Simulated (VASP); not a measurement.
# MgCdS2 (P1) in VASP: single point with r2SCAN

Aim: the single point of MgCdS2 with r2SCAN.

All numbers are computed with VASP 6.6.1; they aren't measurements. Logs are shortened: lines on timing, memory, paths and dates and some standing lists are left out, and cuts for length are marked.

**1. The cell of the first run**

The typed cell holds 16 atoms: a = 7.566 Å, b = 7.566 Å, c = 5.352 Å, α = 90.00°, β = 90.00°, γ = 90.00°.

**2. Single point, r2SCAN**

The input, POSCAR:

```
MgCdS2
1.0
    7.5660285342      0.0000000000      0.0000000000
    0.0000000000      7.5660285342      0.0000000000
    0.0000000000      0.0000000000      5.3524469486
Mg S Cd
4 8 4
Direct
    0.0035224557      0.0010063404     -0.0018927792
   -0.0135509666      0.4991967692     -0.0097546039
    0.4982818903      0.0052191186      0.0086887363
    0.4957805780      0.4940808752     -0.0024422475
    0.0010326422      0.0004401252      0.5038383427
    0.2582173714      0.2482419927     -0.0002049530
    0.0006496143      0.4985487410      0.4955064526
    0.2503797060      0.7482948253      0.0022083358
    0.4975824480     -0.0009479214      0.5114690582
    0.7532032128      0.2436833263      0.0034756066
    0.4970762379      0.4949590109      0.4986846251
    0.7501005282      0.7505143517     -0.0016293482
    0.2535858795      0.2504403719      0.4995289119
    0.2517197750      0.7518061787      0.5004961330
    0.7480739696      0.2513148069      0.4950928100
    0.7477218695      0.7511851131      0.5022431844
```

The input, INCAR.step1:

```
ALGO     = Normal         # electronic algorithm
EDIFF    = 1E-4           # SCF threshold, eV
ENCUT    = 520            # plane-wave cutoff, eV
GGA      = PE             # functional
ISMEAR   = -1             # smearing method
LASPH    = T              # aspherical terms in the spheres
LCHARG   = F              # write CHGCAR
LREAL    = Auto         
LWAVE    = T              # write WAVECAR
NBANDS   = 66             # bands
NELM     = 100            # most SCF steps
PREC     = Accurate       # precision mode
SIGMA    = 0.02           # smearing width, eV
```

The input, INCAR.step2:

```
ALGO     = Normal         # electronic algorithm
EDIFF    = 1E-6           # SCF threshold, eV
ENCUT    = 520            # plane-wave cutoff, eV
ISIF     = 2              # what is computed and relaxed
ISMEAR   = -1             # smearing method
ISTART   = 1            
LASPH    = T              # aspherical terms in the spheres
LCHARG   = F              # write CHGCAR
LMIXTAU  = T            
LREAL    = Auto         
LWAVE    = F              # write WAVECAR
METAGGA  = R2SCAN         # meta-GGA
NBANDS   = 66             # bands
NELM     = 100            # most SCF steps
PREC     = Accurate       # precision mode
SIGMA    = 0.02           # smearing width, eV
```

The input, KPOINTS:

```
k-points
0
Gamma
  2 2 2
```

Potentials or basis: VASP PAW PBE potentials, release 64 (Mg, S, Cd).

Command:

```console
$ cat potpaw_PBE.64/Mg/POTCAR potpaw_PBE.64/S/POTCAR potpaw_PBE.64/Cd/POTCAR > POTCAR
$ cp INCAR.step1 INCAR
$ mpirun -np 1 vasp_std > vasp.out
$ cp INCAR.step2 INCAR
$ mpirun -np 1 vasp_std > vasp.out
```

OUTCAR:

```text
EDIFF = 1E-6
   ENCUT = 520
   ISIF = 2
   ISMEAR = -1
   ISTART = 1
   LASPH = T
   LREAL = Auto
   METAGGA = R2SCAN
   NELM = 100
   PREC = Accurate

 ion  position               nearest neighbor table
   1  0.004  0.001  0.998-  10 2.64   5 2.65   8 2.67   6 2.69  12 2.70   5 2.71
   2  0.986  0.499  0.990-  12 2.61  10 2.62   7 2.65   7 2.71   8 2.75   6 2.80  16 3.70  15 3.71

   3  0.498  0.005  0.009-   6 2.58  10 2.64   9 2.66   9 2.69   8 2.70  12 2.71  13 3.71  15 3.72

   4  0.496  0.494  0.998-   6 2.59  11 2.67   8 2.67  11 2.68  10 2.72  12 2.73
   5  0.001  0.000  0.504-   1 2.65  14 2.67  13 2.69  16 2.69  15 2.70   1 2.71
   6  0.258  0.248  1.000-   3 2.58   4 2.59  13 2.68  13 2.68   1 2.69   2 2.80
   7  0.001  0.499  0.496-   2 2.65  15 2.67  13 2.68  14 2.70  16 2.71   2 2.71
   8  0.250  0.748  0.002-  14 2.67   1 2.67   4 2.67  14 2.69   3 2.70   2 2.75
   9  0.498  0.999  0.511-  14 2.64  13 2.65   3 2.66  16 2.66  15 2.69   3 2.69
  10  0.753  0.244  0.003-   2 2.62  15 2.63   1 2.64   3 2.64   4 2.72  15 2.72
  11  0.497  0.495  0.499-  13 2.61  15 2.65   4 2.67   4 2.68  14 2.69  16 2.71
  12  0.750  0.751  0.998-   2 2.61  16 2.66   1 2.70  16 2.70   3 2.71   4 2.73
  13  0.254  0.250  0.500-  11 2.61   9 2.65   6 2.68   6 2.68   7 2.68   5 2.69   3 3.71  15 3.74
                            14 3.77
  14  0.252  0.752  0.500-   9 2.64   8 2.67   5 2.67   8 2.69  11 2.69   7 2.70  16 3.75  13 3.77

  15  0.748  0.251  0.495-  10 2.63  11 2.65   7 2.67   9 2.69   5 2.70  10 2.72   2 3.71   3 3.72
                            13 3.74  16 3.78  16 3.78
  16  0.748  0.751  0.502-  12 2.66   9 2.66   5 2.69  12 2.70   7 2.71  11 2.71   2 3.70  14 3.75
                            15 3.78  15 3.78

  LATTYP: Found a simple tetragonal cell.
 ALAT       =     7.5660285342
 C/A-ratio  =     0.7074315044

  Lattice vectors:

 A1 = (   7.5660285342,   0.0000000000,   0.0000000000)
 A2 = (   0.0000000000,   7.5660285342,   0.0000000000)
 A3 = (   0.0000000000,   0.0000000000,   5.3524469486)

Analysis of symmetry for initial positions (statically):
=====================================================================
 Subroutine PRICEL returns:
 Original cell was already a primitive cell.

 Routine SETGRP: Setting up the symmetry group for a
 simple tetragonal supercell.

 Subroutine GETGRP returns: Found  1 space group operations
 (whereof  1 operations were pure point group operations)
 out of a pool of 16 trial point group operations.

The static configuration has the point symmetry C_1 .
[... 127 lines left out ...]
   NSW    =      0    number of steps for IOM
   IBRION =     -1    ionic relax: 0-MD 1-quasi-New 2-CG
   NFREE  =      0    steps in history (QN), initial steepest desc. (CG)
   ISIF   =      2    stress and relaxation
   ISYM   =      2    0-nonsym 1-usesym 2-fastsym
   POTIM  = 0.5000    time-step for ionic-motion
   TEBEG  =    0.0;   TEEND  =   0.0 temperature during run
   PSTRESS=    0.0 pullay stress
   NELECT =     104.0000    total number of electrons
   NUPDOWN=      -1.0000    fix difference up-down
   EMIN   =  10.00;   EMAX   =-10.00  energy-range for DOS
   EFERMI =   0.00;   METHOD = LEGACY
   ISMEAR =    -1;   SIGMA  =   0.02  broadening in eV -4-tet -1-fermi 0-gaus
   EFERMI_NEDOS =   21; number of points for ismear=-14 and -15
   IALGO  =     38    algorithm
   IMIX   =      4    mixing-type and parameters
     AMIX     =   0.40;   BMIX     =  1.00
     AMIX_MAG =   1.60;   BMIX_MAG =  1.00
  volume/ion in A,a.u.               =      19.15       129.23
  Fermi-wavevector in a.u.,A,eV,Ry     =   1.141975  2.158019 17.743444  1.304106
  Thomas-Fermi vector in A             =   2.278674
   LORBIT       =      0    0 simple, 1 ext, 2 COOP (PROOUT), +10 PAW based schemes
   METAGGA = R2SCAN    functional components
   LHFCALC =     F    Hartree Fock is set to
   AEXX    =    0.0000 exact exchange contribution
   IVDW    =     0    specifies the selected vdW correction
   LEPSILON=     F    determine dielectric tensor
   LRPA    =     F    only Hartree local field effects (RPA)
 non-spin polarized calculation
  energy-cutoff  :      520.00
  volume of cell :      306.40
 maximum number of plane-waves:      8340
   NGX = 29   NGY = 29   NGZ = 19

 number of electron     103.9999985 magnetization

 Free energy of the ion-electron system (eV)
  ---------------------------------------------------
  ext. energy  EPLUGINS =         0.00000000
  ---------------------------------------------------
  free energy    TOTEN  =      -179.42129230 eV

  energy without entropy =     -179.42129230  energy(sigma->0) =     -179.42129230

 E-fermi :   3.7859     XC(G=0): -10.5133

 val. band max:        3.4205768467   @ k =   0.0000   0.0000   0.5000
 cond. band min:       4.1374380575   @ k =   0.0000   0.0000   0.0000
 fundamental gap:      0.7168612108
 Fermi energy:         3.7858713633

 k-point     1 :       0.0000    0.0000    0.0000
  band No.  band energies     occupation
      1     -10.1882      2.00000
      2      -9.2015      2.00000
      3      -9.1777      2.00000
      4      -9.1423      2.00000
      5      -9.0223      2.00000
      6      -8.9814      2.00000
[... 525 lines left out ...]
     63       9.9664      0.00000
     64       9.9980      0.00000
 [bands above 64 left out]

------------------------ aborting loop because EDIFF is reached ----------------------------------------

  FORCE on cell =-STRESS in cart. coord.  units (eV):
  Direction    XX          YY          ZZ          XY          YZ          ZX
  --------------------------------------------------------------------------------------
  -------------------------------------------------------------------------------------
  Total        1.6553456      1.6502579     -1.1764954     -0.0197581      0.0005763      0.0057698
  in kB        8.6558745      8.6292702     -6.1519457     -0.1033161      0.0030137      0.0301703
  external PRESSURE =       3.7110664 kB  Pullay stress =       0.0000000 kB

 VOLUME and BASIS-vectors are now :
 -----------------------------------------------------------------------------
  energy-cutoff  :      520.00
  volume of cell :      306.40
      direct lattice vectors                 reciprocal lattice vectors
     7.566028534  0.000000000  0.000000000     0.132169737  0.000000000  0.000000000
     0.000000000  7.566028534  0.000000000     0.000000000  0.132169737  0.000000000
     0.000000000  0.000000000  5.352446949     0.000000000  0.000000000  0.186830437

 POSITION                                       TOTAL-FORCE (eV/Angst)
 -----------------------------------------------------------------------------------
      0.02665      0.00761      5.34232         0.023921     -0.113430      0.034329
      7.46350      3.77694      5.30024         0.264219      0.085433      0.098715
      3.77002      0.03949      0.04651         0.008059     -0.229098     -0.053554
      3.75109      3.73823      5.33937         0.042275      0.193492      0.026384
      0.00781      0.00333      2.69677        -0.055024      0.042535     -0.075215
      1.95368      1.87821      5.35135        -0.275977      0.016390      0.033859
[... 8 lines left out ...]
      5.65995      1.90146      2.64996         0.116273     -0.083263      0.150619
      5.65729      5.68349      2.68823         0.078052     -0.032910     -0.090283
 -----------------------------------------------------------------------------------
    total drift:                                0.003401      0.007077      0.014271

  FREE ENERGIE OF THE ION-ELECTRON SYSTEM (eV)
  ---------------------------------------------------
  free  energy   TOTEN  =      -179.4212923037 eV

  energy  without entropy=     -179.4212922993  energy(sigma->0) =     -179.42129230
```

OUTCAR.step1:

```text
EDIFF = 1E-4
   ENCUT = 520
   GGA = PE
   ISMEAR = -1
   LASPH = T
[... 791 lines left out ...]
      0.00781      0.00333      2.69677        -0.047344      0.076942     -0.069284
      1.95368      1.87821      5.35135        -0.267363      0.023963      0.027524
[... 8 lines left out ...]
      5.65995      1.90146      2.64996         0.110898     -0.073341      0.143973
      5.65729      5.68349      2.68823         0.076416     -0.032680     -0.087983
 -----------------------------------------------------------------------------------
    total drift:                                0.001097      0.001477      0.002445

  FREE ENERGIE OF THE ION-ELECTRON SYSTEM (eV)
  ---------------------------------------------------
  free  energy   TOTEN  =       -56.7606155491 eV

  energy  without entropy=      -56.7603017787  energy(sigma->0) =      -56.76045866
```

OSZICAR.step1:

```text
N       E                     dE             d eps       ncg     rms          rms(c)
DAV:   1     0.676082393864E+03    0.67608E+03   -0.47834E+04  1056   0.142E+03
DAV:   2    -0.431568773719E+01   -0.68040E+03   -0.65594E+03  1200   0.322E+02
DAV:   3    -0.600788762939E+02   -0.55763E+02   -0.55314E+02  1236   0.894E+01
DAV:   4    -0.610528463579E+02   -0.97397E+00   -0.97168E+00  1232   0.120E+01
DAV:   5    -0.610707569539E+02   -0.17911E-01   -0.17904E-01  1262   0.158E+00    0.191E+01
DAV:   6    -0.570071193442E+02    0.40636E+01   -0.89841E+00  1360   0.170E+01    0.161E+01
DAV:   7    -0.567743074657E+02    0.23281E+00   -0.34697E+00  1224   0.618E+00    0.787E+00
DAV:   8    -0.567692588714E+02    0.50486E-02   -0.43834E-01  1228   0.396E+00    0.113E+00
DAV:   9    -0.567617577554E+02    0.75011E-02   -0.92268E-02  1272   0.217E+00    0.338E-01
DAV:  10    -0.567604434612E+02    0.13143E-02   -0.86506E-03  1252   0.601E-01    0.145E-01
DAV:  11    -0.567605685494E+02   -0.12509E-03   -0.78442E-04  1168   0.112E-01    0.155E-01
DAV:  12    -0.567606155491E+02   -0.47000E-04   -0.13678E-04   702   0.427E-02
   1 F= -.56760616E+02 E0= -.56760459E+02  d E =-.313770E-03
```

It took 4.8 min on 1 thread of Intel Xeon 6975P-C (Granite Rapids), shared host; peak memory 0.42 GiB.

What came out:

| Quantity | Value |
| --- | --- |
| Free energy | -179.4213 eV |
| Pressure | 0.4 GPa |
| Largest force | 0.326 eV/Å |
| Band gap on the k mesh | 0.72 eV |

Forces in eV/Å, atoms in the order of the input:
```
Mg   0.024 -0.113  0.034
Mg   0.264  0.085  0.099
Mg   0.008 -0.229 -0.054
Mg   0.042  0.193  0.026
S   -0.055  0.043 -0.075
S   -0.276  0.016  0.034
S   -0.112  0.072  0.088
S   -0.031 -0.022 -0.031
S    0.218 -0.052 -0.179
S   -0.025  0.153 -0.183
S    0.237  0.221  0.036
S   -0.082 -0.106  0.138
Cd  -0.275 -0.054 -0.011
Cd  -0.132 -0.091  0.017
Cd   0.116 -0.083  0.151
Cd   0.078 -0.033 -0.090
```

Stress tensor (GPa, compression positive):
```
 0.87 -0.01  0.00
-0.01  0.86  0.00
 0.00  0.00 -0.62
```

Caveat: the k points lie up to 0.59 Å⁻¹ apart; the atoms stand as in a frame of molecular dynamics; semilocal functionals underestimate gaps, and a narrow one can read as zero; the PAW data sets were made with another functional, which shifts forces and pressure a little.
